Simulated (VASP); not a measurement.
Level of theory: PW91 GGA, VASP's PBE PAW potentials (set 64) (plane waves; VASP).

Input for VASP

File POSCAR:
```
Li2S
1
    0.0000000000     2.8561505505     2.8561505505
    2.8561505505     0.0000000000     2.8561505505
    2.8561505505     2.8561505505     0.0000000000
Li S
2 1
Direct
  0.2500000000   0.2500000000   0.2500000000
  0.7500000000   0.7500000000   0.7500000000
  1.0000000000   0.0000000000   0.0000000000
```

### INCAR
```
! general
SYSTEM = Li2S
PREC   = Accurate
ENCUT  = 520
LREAL  = .FALSE.
LASPH  = .TRUE.
ICHARG = 11

! electronic loop
EDIFF  = 1E-7
NELM   = 100
ALGO   = Normal

! smearing
ISMEAR = 0
SIGMA  = 0.05

! functional
GGA    = 91

! output
LWAVE  = .FALSE.
LCHARG = .FALSE.
LORBIT = 11
```

File KPOINTS:
```
k-points along high-symmetry lines
15
Line-mode
Reciprocal
  0.000000   0.000000   0.000000 ! GAMMA
  0.500000   0.000000   0.500000 ! X

  0.500000   0.000000   0.500000 ! X
  0.625000   0.250000   0.625000 ! U

  0.375000   0.375000   0.750000 ! K
  0.000000   0.000000   0.000000 ! GAMMA

  0.000000   0.000000   0.000000 ! GAMMA
  0.500000   0.500000   0.500000 ! L

  0.500000   0.500000   0.500000 ! L
  0.500000   0.250000   0.750000 ! W

  0.500000   0.250000   0.750000 ! W
  0.500000   0.000000   0.500000 ! X
```

POTCAR, in this order: Li_sv S (PBE.64 set). Program: vasp_std. Read from the step before: CHGCAR.

Output of the run:

OUTCAR:
```
 ion  position               nearest neighbor table
   1  0.250  0.250  0.250-   3 2.47   3 2.47   3 2.47   3 2.47
   2  0.750  0.750  0.750-   3 2.47   3 2.47   3 2.47   3 2.47
   3  0.000  0.000  0.000-   2 2.47   2 2.47   2 2.47   1 2.47   2 2.47   1 2.47   1 2.47   1 2.47
  LATTYP: Found a face centered cubic cell.
 ALAT       =     5.7123011010
 Subroutine PRICEL returns:
 Original cell was already a primitive cell.
 Subroutine GETGRP returns: Found 48 space group operations
The static configuration has the point symmetry O_h .
The dynamic configuration has the point symmetry O_h .
 Subroutine INISYM returns: Found 48 space group operations
   k-points           NKPTS =     90   k-points in BZ     NKDIM =     90   number of bands    NBANDS=     10
   number of dos      NEDOS =    301   number of ions     NIONS =      3
   total plane-waves  NPLWV =  27000
   dimension x,y,z NGX =    30 NGY =   30 NGZ =   30
   dimension x,y,z NGXF=    60 NGYF=   60 NGZF=   60
   ions per type =               2   1
   PREC   = accura    normal or accurate (medium, high low for compatibility)
   ISTART =      0    job   : 0-new  1-cont  2-samecut
   ICHARG =     11    charge: 1-file 2-atom 10-const
   ISPIN  =      1    spin polarized calculation?
   LNONCOLLINEAR =      F non collinear calculations
   LSORBIT =      F    spin-orbit coupling
   INIWAV =      1    electr: 0-lowe 1-rand  2-diag
...
```

### OSZICAR
```
       N       E                     dE             d eps       ncg     rms          rms(c)
DAV:   1     0.390489994956E+02    0.39049E+02   -0.57506E+03  1800   0.117E+03
DAV:   2    -0.551248711195E+01   -0.44561E+02   -0.42276E+02  2252   0.196E+02
DAV:   3    -0.111878724914E+02   -0.56754E+01   -0.56596E+01  3170   0.565E+01
DAV:   4    -0.114691780607E+02   -0.28131E+00   -0.28115E+00  2582   0.130E+01
DAV:   5    -0.114756034419E+02   -0.64254E-02   -0.64247E-02  2714   0.185E+00
DAV:   6    -0.114757187490E+02   -0.11531E-03   -0.11531E-03  2680   0.229E-01
DAV:   7    -0.114757216594E+02   -0.29103E-05   -0.29103E-05  2952   0.269E-02
DAV:   8    -0.114757217372E+02   -0.77810E-07   -0.77790E-07  2632   0.329E-03
   1 F= -.11475722E+02 E0= -.11475722E+02  d E =-.126666E-21
```

OUTCAR:
```
 val. band max:        1.3761435563   @ k =   0.0000   0.0000   0.0000

 cond. band min:       4.7736762883   @ k =   0.5000   0.0000   0.5000



 k-point     1 :       0.0000    0.0000    0.0000
  band No.  band energies     occupation
      1     -42.9320      2.00000
      2     -42.8911      2.00000
      3      -9.6110      2.00000
      4       1.3761      2.00000
      5       1.3761      2.00000
      6       1.3761      2.00000
      7       5.6158      0.00000
      8       7.6254      0.00000
      9       7.6254      0.00000
     10       7.6254      0.00000

 k-point     2 :       0.0357    0.0000    0.0357
  band No.  band energies     occupation
      1     -42.9318      2.00000
      2     -42.8913      2.00000
      3      -9.6047      2.00000
      4       1.3287      2.00000
      5       1.3522      2.00000
      6       1.3522      2.00000
      7       5.6741      0.00000
      8       7.6353      0.00000
      9       7.6679      0.00000
     10       7.6680      0.00000

 k-point     3 :       0.0714    0.0000    0.0714
  band No.  band energies     occupation
      1     -42.9313      2.00000
      2     -42.8918      2.00000
      3      -9.5861      2.00000
      4       1.1963      2.00000
      5       1.2830      2.00000
      6       1.2830      2.00000
      7       5.8332      0.00000
      8       7.6648      0.00000
      9       7.7929      0.00000
     10       7.7929      0.00000

 k-point     4 :       0.1071    0.0000    0.1071
  band No.  band energies     occupation
      1     -42.9305      2.00000
      2     -42.8926      2.00000
      3      -9.5558      2.00000
      4       1.0026      2.00000
      5       1.1761      2.00000
      6       1.1761      2.00000
      7       6.0494      0.00000
      8       7.7126      0.00000
      9       7.9928      0.00000
     10       7.9929      0.00000

 k-point     5 :       0.1429    0.0000    0.1429
  band No.  band energies     occupation
...
```

The density is held fixed in this step, so its total energy and stress have no physical meaning.

The compound is Li2S in the antifluorite structure. It was relaxed first.
